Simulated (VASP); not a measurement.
# Ba2Rh (Fm-3m) in VASP: notebook

The runs below take Ba2Rh through single point, with PBE.

Program: VASP 6.6.1. These are calculated values, not measurements. Logs are shortened: lines on timing, memory, paths and dates and some standing lists are left out, and cuts for length are marked.

## 1. The cell of the first run

It takes space group Fm-3m (No. 225, cubic). The conventional cell has a = 7.600 Å, b = 7.600 Å, c = 7.600 Å, α = 90.00°, β = 90.00°, γ = 90.00°. Within 4.3 Å of Rh (site symmetry m-3m) lie 8 Ba at 3.29 Å. Ba (site symmetry -43m) has 4 Rh at 3.29 Å and 6 Ba at 3.80 Å within 4.3 Å.

## 2. Single point, PBE

The input, INCAR:

```
PREC = Accurate
ENCUT = 500
EDIFF = 1E-6
ISMEAR = 1
SIGMA = 0.05
LREAL = False
LASPH = True
NELM = 120
ALGO = Normal
ISIF = 2
LWAVE = False
LCHARG = False
GGA = PE
NBANDS = 24
GGA_COMPAT = False
```

The input, KPOINTS:

```
Automatic mesh
0
Gamma
  9 9 9
```

The input, POSCAR:

```
Ba2Rh
1.0
    0.0000000000      3.7998758534      3.7998758534
    3.7998758534      0.0000000000      3.7998758534
    3.7998758534      3.7998758534      0.0000000000
Rh Ba
1 2
Direct
    0.0000000000      0.0000000000      0.0000000000
    0.2500000000      0.2500000000      0.2500000000
    0.7500000000      0.7500000000      0.7500000000
```

Potentials or basis: VASP PAW PBE potentials, release 64 (Rh_pv, Ba_sv).

Run with:

```console
$ cat potpaw_PBE.64/Rh_pv/POTCAR potpaw_PBE.64/Ba_sv/POTCAR > POTCAR
$ mpirun -np 1 vasp_std > vasp.out
```

OUTCAR:

```text
PREC = Accurate
   ENCUT = 500
   EDIFF = 1E-6
   ISMEAR = 1
   LREAL = False
   LASPH = True
   NELM = 120
   ISIF = 2
   GGA = PE

 ion  position               nearest neighbor table
   1  0.000  0.000  0.000-   3 3.29   3 3.29   3 3.29   2 3.29   3 3.29   2 3.29   2 3.29   2 3.29

   2  0.250  0.250  0.250-   1 3.29   1 3.29   1 3.29   1 3.29   3 3.80   3 3.80   3 3.80   3 3.80
                             3 3.80   3 3.80
   3  0.750  0.750  0.750-   1 3.29   1 3.29   1 3.29   1 3.29   2 3.80   2 3.80   2 3.80   2 3.80
                             2 3.80   2 3.80

  LATTYP: Found a face centered cubic cell.
 ALAT       =     7.5997517068

  Lattice vectors:

 A1 = (   0.0000000000,   3.7998758534,   3.7998758534)
 A2 = (   3.7998758534,   0.0000000000,   3.7998758534)
 A3 = (   3.7998758534,   3.7998758534,   0.0000000000)

Analysis of symmetry for initial positions (statically):
=====================================================================
 Subroutine PRICEL returns:
 Original cell was already a primitive cell.

 Routine SETGRP: Setting up the symmetry group for a
 face centered cubic supercell.

 Subroutine GETGRP returns: Found 48 space group operations
 (whereof 48 operations were pure point group operations)
 out of a pool of 48 trial point group operations.

The static configuration has the point symmetry O_h .

Analysis of symmetry for dynamics (positions and initial velocities):
=====================================================================
 Subroutine PRICEL returns:
 Original cell was already a primitive cell.

 Routine SETGRP: Setting up the symmetry group for a
 face centered cubic supercell.

 Subroutine GETGRP returns: Found 48 space group operations
 (whereof 48 operations were pure point group operations)
 out of a pool of 48 trial point group operations.

The dynamic configuration has the point symmetry O_h .

 Subroutine INISYM returns: Found 48 space group operations
 (whereof 48 operations are pure point group operations),
 and found     1 'primitive' translations

----------------------------------------------------------------------------------------

                                     Primitive cell

  volume of cell :     109.7332

  direct lattice vectors                    reciprocal lattice vectors
     0.000000000  3.799875853  3.799875853    -0.131583246  0.131583246  0.131583246
     3.799875853  0.000000000  3.799875853     0.131583246 -0.131583246  0.131583246
     3.799875853  3.799875853  0.000000000     0.131583246  0.131583246 -0.131583246

  length of vectors
     5.373835967  5.373835967  5.373835967     0.227908868  0.227908868  0.227908868

  position of ions in fractional coordinates (direct lattice)
     0.000000000  0.000000000  0.000000000
     0.250000000  0.250000000  0.250000000
     0.750000000  0.750000000  0.750000000

  ion indices of the primitive-cell ions
   primitive index   ion index
                 1           1
                 2           2
                 3           3

----------------------------------------------------------------------------------------

 KPOINTS: Automatic mesh

Automatic generation of k-mesh.
 Grid dimensions read from file:
 generate k-points for:    9    9    9

 Generating k-lattice:

  Cartesian coordinates                     Fractional coordinates (reciprocal lattice)
    -0.014620361  0.014620361  0.014620361     0.111111111  0.000000000  0.000000000
     0.014620361 -0.014620361  0.014620361     0.000000000  0.111111111  0.000000000
     0.014620361  0.014620361 -0.014620361     0.000000000  0.000000000  0.111111111

  Length of vectors
     0.025323208  0.025323208  0.025323208

  Shift w.r.t. Gamma in fractional coordinates (k-lattice)
     0.000000000  0.000000000  0.000000000

 Subroutine IBZKPT returns following result:
 ===========================================

 Found     35 irreducible k-points:

 Following reciprocal coordinates:
            Coordinates               Weight
  0.000000  0.000000  0.000000      1.000000
  0.111111  0.000000  0.000000      8.000000
  0.222222  0.000000  0.000000      8.000000
  0.333333  0.000000  0.000000      8.000000
  0.444444  0.000000  0.000000      8.000000
  0.111111  0.111111  0.000000      6.000000
[... 16 lines left out ...]
 -0.333333  0.333333  0.000000     12.000000
  0.444444  0.444444  0.000000      6.000000
 [... further k-points ...]
   k-points           NKPTS =     35   k-points in BZ     NKDIM =     35   number of bands    NBANDS=     24
   number of dos      NEDOS =    301   number of ions     NIONS =      3
   total plane-waves  NPLWV =  64000
   dimension x,y,z NGX =    40 NGY =   40 NGZ =   40
   dimension x,y,z NGXF=    80 NGYF=   80 NGZF=   80
   ions per type =               1   2
   NGX,Y,Z   is equivalent  to a cutoff of  12.37, 12.37, 12.37 a.u.
   NGXF,Y,Z  is equivalent  to a cutoff of  24.75, 24.75, 24.75 a.u.
 SYSTEM =  unknown system
   PREC   = accura    normal or accurate (medium, high low for compatibility)
   ISTART =      0    job   : 0-new  1-cont  2-samecut
   ICHARG =      2    charge: 1-file 2-atom 10-const
   ISPIN  =      1    spin polarized calculation?
   LNONCOLLINEAR =      F non collinear calculations
   LSORBIT =      F    spin-orbit coupling
   LASPH  =      T    aspherical Exc in radial PAW
   ENCUT  =  500.0 eV  36.75 Ry    6.06 a.u.   9.80  9.80  9.80*2*pi/ulx,y,z
   NELM   =    120;   NELMIN=  2; NELMDL= -5     # of ELM steps
   EDIFF  = 0.1E-05   stopping-criterion for ELM
   LREAL  =      F    real-space projection
   EDIFFG = 0.1E-04   stopping-criterion for IOM
   NSW    =      0    number of steps for IOM
   IBRION =     -1    ionic relax: 0-MD 1-quasi-New 2-CG
   NFREE  =      0    steps in history (QN), initial steepest desc. (CG)
   ISIF   =      2    stress and relaxation
   ISYM   =      2    0-nonsym 1-usesym 2-fastsym
   POTIM  = 0.5000    time-step for ionic-motion
   TEBEG  =    0.0;   TEEND  =   0.0 temperature during run
   PSTRESS=    0.0 pullay stress
   NELECT =      35.0000    total number of electrons
   NUPDOWN=      -1.0000    fix difference up-down
   EMIN   =  10.00;   EMAX   =-10.00  energy-range for DOS
   EFERMI =   0.00;   METHOD = LEGACY
   ISMEAR =     1;   SIGMA  =   0.05  broadening in eV -4-tet -1-fermi 0-gaus
   EFERMI_NEDOS =   21; number of points for ismear=-14 and -15
   IALGO  =     38    algorithm
   IMIX   =      4    mixing-type and parameters
     AMIX     =   0.40;   BMIX     =  1.00
     AMIX_MAG =   1.60;   BMIX_MAG =  1.00
  volume/ion in A,a.u.               =      36.58       246.84
  Fermi-wavevector in a.u.,A,eV,Ry     =   1.118540  2.113734 17.022674  1.251131
  Thomas-Fermi vector in A             =   2.255172
   LORBIT       =      0    0 simple, 1 ext, 2 COOP (PROOUT), +10 PAW based schemes
   GGA     = PE    functional components
   LHFCALC =     F    Hartree Fock is set to
   AEXX    =    0.0000 exact exchange contribution
   IVDW    =     0    specifies the selected vdW correction
   LEPSILON=     F    determine dielectric tensor
   LRPA    =     F    only Hartree local field effects (RPA)
 non-spin polarized calculation
 Methfessel and Paxton  Order N= 1 SIGMA  =   0.05
  energy-cutoff  :      500.00
  volume of cell :      109.73
 maximum number of plane-waves:      2803
   NGX = 19   NGY = 19   NGZ = 19

 number of electron      35.0000006 magnetization

 Free energy of the ion-electron system (eV)
  ---------------------------------------------------
  ext. energy  EPLUGINS =         0.00000000
  ---------------------------------------------------
  free energy    TOTEN  =       -11.32864508 eV

  energy without entropy =      -11.32808755  energy(sigma->0) =      -11.32845923

 E-fermi :   3.3497     XC(G=0):  -8.9685

 val. band max:        3.3436683940   @ k =  -0.2222   0.1111   0.0000
 cond. band min:       3.3620567096   @ k =  -0.4444   0.1111   0.0000
 fundamental gap:      0.0183883156
 Fermi energy:         3.3496968848

 k-point     1 :       0.0000    0.0000    0.0000
  band No.  band energies     occupation
      1     -41.6894      2.00000
      2     -41.6894      2.00000
      3     -41.6894      2.00000
      4     -24.8053      2.00000
      5     -24.5244      2.00000
      6     -10.3104      2.00000
[... 16 lines left out ...]
     23       7.1406      0.00000
     24       9.7317      0.00000

 k-point     2 :       0.1111    0.0000    0.0000
  band No.  band energies     occupation
      1     -41.6894      2.00000
      2     -41.6894      2.00000
      3     -41.6894      2.00000
      4     -24.7965      2.00000
      5     -24.5328      2.00000
      6     -10.2936      2.00000
[... 16 lines left out ...]
     23       7.5025      0.00000
     24       8.9879      0.00000

 k-point     3 :       0.2222    0.0000    0.0000
  band No.  band energies     occupation
      1     -41.6895      2.00000
      2     -41.6894      2.00000
      3     -41.6894      2.00000
      4     -24.7714      2.00000
      5     -24.5569      2.00000
      6     -10.2462      2.00000
[... 16 lines left out ...]
     23       7.7792      0.00000
     24       8.5084      0.00000

 k-point     4 :       0.3333    0.0000    0.0000
  band No.  band energies     occupation
      1     -41.6895      2.00000
      2     -41.6894      2.00000
      3     -41.6894      2.00000
      4     -24.7333      2.00000
      5     -24.5937      2.00000
      6     -10.1752      2.00000
[... 16 lines left out ...]
     23       6.9144      0.00000
     24       7.6710      0.00000

 k-point     5 :       0.4444    0.0000    0.0000
  band No.  band energies     occupation
      1     -41.6896      2.00000
      2     -41.6894      2.00000
      3     -41.6894      2.00000
      4     -24.6873      2.00000
      5     -24.6389      2.00000
      6     -10.0860      2.00000
[... 451 lines left out ...]
 k-point    22 :      -0.4444    0.3333    0.0000
  band No.  band energies     occupation
      1     -41.6896      2.00000
      2     -41.6895      2.00000
      3     -41.6894      2.00000
      4     -24.6880      2.00000
      5     -24.6344      2.00000
      6     -10.5592      2.00000
[... 16 lines left out ...]
     23       6.7051      0.00000
     24       6.9107      0.00000

 k-point    23 :      -0.3333    0.3333    0.0000
  band No.  band energies     occupation
      1     -41.6895      2.00000
      2     -41.6895      2.00000
      3     -41.6894      2.00000
      4     -24.6619      2.00000
      5     -24.6612      2.00000
      6     -10.5387      2.00000
[... 16 lines left out ...]
     23       6.5643      0.00000
     24       6.7821      0.00000

 k-point    24 :       0.4444    0.4444    0.0000
  band No.  band energies     occupation
      1     -41.6896      2.00000
      2     -41.6894      2.00000
      3     -41.6894      2.00000
      4     -24.7089      2.00000
      5     -24.6128      2.00000
      6     -10.6019      2.00000
[... 16 lines left out ...]
     23       6.2176      0.00000
     24       6.9827      0.00000

 [... further k-points ...]

------------------------ aborting loop because EDIFF is reached ----------------------------------------

  FORCE on cell =-STRESS in cart. coord.  units (eV):
  Direction    XX          YY          ZZ          XY          YZ          ZX
  --------------------------------------------------------------------------------------
  -------------------------------------------------------------------------------------
  Total        0.2882985      0.2882985      0.2882985      0.0000000      0.0000000     -0.0000000
  in kB        4.2093478      4.2093478      4.2093478      0.0000000      0.0000000     -0.0000000
  external PRESSURE =       4.2093478 kB  Pullay stress =       0.0000000 kB

 VOLUME and BASIS-vectors are now :
 -----------------------------------------------------------------------------
  energy-cutoff  :      500.00
  volume of cell :      109.73
      direct lattice vectors                 reciprocal lattice vectors
     0.000000000  3.799875853  3.799875853    -0.131583246  0.131583246  0.131583246
     3.799875853  0.000000000  3.799875853     0.131583246 -0.131583246  0.131583246
     3.799875853  3.799875853  0.000000000     0.131583246  0.131583246 -0.131583246

 POSITION                                       TOTAL-FORCE (eV/Angst)
 -----------------------------------------------------------------------------------
      0.00000      0.00000      0.00000        -0.000000     -0.000000     -0.000000
      1.89994      1.89994      1.89994         0.000000      0.000000      0.000000
      5.69981      5.69981      5.69981        -0.000000     -0.000000     -0.000000
 -----------------------------------------------------------------------------------
    total drift:                               -0.000000      0.000000      0.000000

  FREE ENERGIE OF THE ION-ELECTRON SYSTEM (eV)
  ---------------------------------------------------
  free  energy   TOTEN  =       -11.3286450762 eV

  energy  without entropy=      -11.3280875465  energy(sigma->0) =      -11.32845923
```

Wall time 1.9 min (1 thread of Intel Xeon 8481C, shared host); peak memory 0.28 GiB.

Results:

```yaml
Free_energy: -11.3286 eV
Pressure: 0.4 GPa
Band_gap_on_the_k_mesh: zero (an odd number of electrons rules out a gap without spin polarisation)
```

Caveat: spin-orbit coupling is left out, which moves the levels of the heavy elements.

## 3. Single point, PBE

This run uses another cell than the first one, of 36.04 Å³/atom.

The input, INCAR:

```
SYSTEM = Ba2Rh
PREC = Accurate
ENCUT = 500
EDIFF = 1E-6
ISMEAR = 1
SIGMA = 0.05
LREAL = .False.
LASPH = .True.
NELM = 120
ALGO = Normal
ISIF = 2
LWAVE = .False.
LCHARG = .False.
GGA = PE
NBANDS = 24
GGA_COMPAT = .False.
```

The input, KPOINTS:

```
Automatic mesh
0
Gamma
  9 9 9
  0 0 0
```

The input, POSCAR:

```
Ba2Rh
1.0
    0.0000000000      3.7810642787      3.7810642787
    3.7810642787      0.0000000000      3.7810642787
    3.7810642787      3.7810642787      0.0000000000
Rh Ba
1 2
Direct
    0.0000000000      0.0000000000      0.0000000000
    0.2500000000      0.2500000000      0.2500000000
    0.7500000000      0.7500000000      0.7500000000
```

Potentials or basis: VASP PAW PBE potentials, release 64 (Rh_pv, Ba_sv).

Run with:

```console
$ cat potpaw_PBE.64/Rh_pv/POTCAR potpaw_PBE.64/Ba_sv/POTCAR > POTCAR
$ mpirun -np 1 vasp_std > vasp.out
```

Run time: 69 s. Hardware: 1 thread of Intel Xeon 8481C, shared host; peak memory 0.28 GiB.

The run converged. Its results:

```
Free energy            : -11.3227 eV
Pressure               : 0.8 GPa
Band gap on the k mesh : zero (an odd number of electrons rules out a gap without spin polarisation)
```

Levels at points of the mesh, in eV from the Fermi level:
```tsv
k point	band 14	band 15	band 16	band 17	band 18	band 19	band 20	band 21	band 22	band 23
(0.00, 0.00, 0.00)	-1.81	-0.99	-0.99	-0.99	-0.15	-0.15	-0.15	1.83	1.83	3.82
```

Caveat: spin-orbit coupling is left out, which moves the levels of the heavy elements.

The gap in the log of VASP goes by the Fermi energy; the results here count the filled bands.